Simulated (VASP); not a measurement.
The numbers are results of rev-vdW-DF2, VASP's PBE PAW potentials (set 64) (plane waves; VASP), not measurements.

VASP input:

**KPOINTS**
```
k-points along high-symmetry lines
10
Line-mode
Reciprocal
  0.000000   0.000000   0.000000 ! GAMMA
 -0.000000   0.500000   0.000000 ! M

 -0.000000   0.500000   0.000000 ! M
 -0.333333   0.666667   0.000000 ! K

 -0.333333   0.666667   0.000000 ! K
  0.000000   0.000000   0.000000 ! GAMMA

  0.000000   0.000000   0.000000 ! GAMMA
  0.000000   0.000000   0.500000 ! A

  0.000000   0.000000   0.500000 ! A
 -0.000000   0.500000   0.500000 ! L

 -0.000000   0.500000   0.500000 ! L
 -0.333333   0.666667   0.500000 ! H

 -0.333333   0.666667   0.500000 ! H
  0.000000   0.000000   0.500000 ! A

 -0.000000   0.500000   0.500000 ! L
 -0.000000   0.500000   0.000000 ! M

 -0.333333   0.666667   0.500000 ! H
 -0.333333   0.666667   0.000000 ! K
```

INCAR:
```
SYSTEM  =  Co
PREC  =  Accurate; ENCUT  =  520; LREAL  =  .FALSE.
LASPH  =  .TRUE.; ICHARG  =  11
EDIFF  =  1E-7; NELM  =  100; ALGO  =  Normal
LMAXMIX  =  4
ISMEAR  =  0; SIGMA  =  0.05
GGA  =  MK; LUSE_VDW  =  .TRUE.; AGGAC  =  0.0
PARAM1  =  0.1234568; PARAM2  =  0.7114; ZAB_VDW  =  -1.8867
ISPIN  =  2; MAGMOM  =  2*1.6
LWAVE  =  .FALSE.; LCHARG  =  .FALSE.; LORBIT  =  11
```

File POSCAR:
```
Co
1
    1.2367109225    -2.1420463782    -0.0000000000
    1.2367109225     2.1420463782    -0.0000000000
    0.0000000000     0.0000000000     3.9876323226
Co
2
Direct
  0.3333330000   0.6666670000   0.2500000000
  0.6666670000   0.3333330000   0.7500000000
```

POTCAR, in this order: Co (PBE.64 set). Program: vasp_std. Read from the step before: CHGCAR.

What VASP printed:

OSZICAR:
```
       N       E                     dE             d eps       ncg     rms          rms(c)
DAV:   1     0.822399590762E+02    0.82240E+02   -0.85468E+03  5536   0.163E+03
DAV:   2    -0.780604716255E+01   -0.90046E+02   -0.83277E+02  5414   0.251E+02
DAV:   3    -0.994599032072E+01   -0.21399E+01   -0.20982E+01  6695   0.539E+01
DAV:   4    -0.998140221043E+01   -0.35412E-01   -0.35405E-01  8258   0.524E+00
DAV:   5    -0.998157486641E+01   -0.17266E-03   -0.17266E-03  6703   0.395E-01
DAV:   6    -0.998157943258E+01   -0.45662E-05   -0.45652E-05  8236   0.443E-02
DAV:   7    -0.998157946042E+01   -0.27834E-07   -0.26961E-07  5814   0.391E-03
   1 F= -.99815795E+01 E0= -.99800465E+01  d E =-.306592E-02  mag=     3.1005
```

**OUTCAR**
```



 magnetization (x)

# of ion       s       p       d       tot
------------------------------------------
    1       -0.014  -0.041   1.659   1.604
    2       -0.014  -0.041   1.659   1.604
--------------------------------------------------
tot         -0.028  -0.083   3.319   3.207
```
(Selected blocks of OUTCAR.)

**OUTCAR**
```
 val. band max:       10.3219618036   @ k =   0.0000   0.0000   0.1111

 cond. band min:      10.3362417098   @ k =   0.0000   0.0000   0.0556



 spin component 1

 k-point     1 :       0.0000    0.0000    0.0000
  band No.  band energies     occupation
      1       1.4395      1.00000
      2       5.2706      1.00000
      3       7.9086      1.00000
      4       7.9169      1.00000
      5       7.9169      1.00000
      6       8.2477      1.00000
      7       8.2477      1.00000
      8       8.6009      1.00000
      9       8.6010      1.00000
     10       9.7662      1.00000
     11       9.7662      1.00000
     12      10.4748      0.00002
     13      17.1477      0.00000
     14      32.7355      0.00000
     15      35.4240      0.00000

 k-point     2 :       0.0000    0.0556    0.0000
  band No.  band energies     occupation
      1       1.5502      1.00000
      2       5.3384      1.00000
      3       7.7601      1.00000
      4       7.9697      1.00000
      5       8.0501      1.00000
      6       8.2217      1.00000
      7       8.2944      1.00000
      8       8.5436      1.00000
      9       8.5669      1.00000
     10       9.2494      1.00000
     11       9.7812      1.00000
     12      11.1224      0.00000
     13      17.1651      0.00000
     14      31.9587      0.00000
     15      33.8164      0.00000

 k-point     3 :       0.0000    0.1111    0.0000
  band No.  band energies     occupation
      1       1.8771      1.00000
      2       5.5275      1.00000
      3       7.5787      1.00000
      4       8.1169      1.00000
      5       8.1242      1.00000
      6       8.2346      1.00000
      7       8.2525      1.00000
      8       8.4305      1.00000
      9       8.4741      1.00000
     10       8.7625      1.00000
     11       9.8193      1.00000
     12      12.1229      0.00000
     13      17.2219      0.00000
     14      29.6818      0.00000
...
```

The density is held fixed in this step, so its total energy and stress have no physical meaning. The moments printed are sums over the k-points of the path alone, not over a regular mesh, so they aren't the crystal's moments either. Co is a metal: the "val. band max" and "cond. band min" are only the highest filled and lowest empty levels among the sampled k-points, and the small distance between them is no band gap.

The compound is Co in the hcp structure. It was relaxed first.
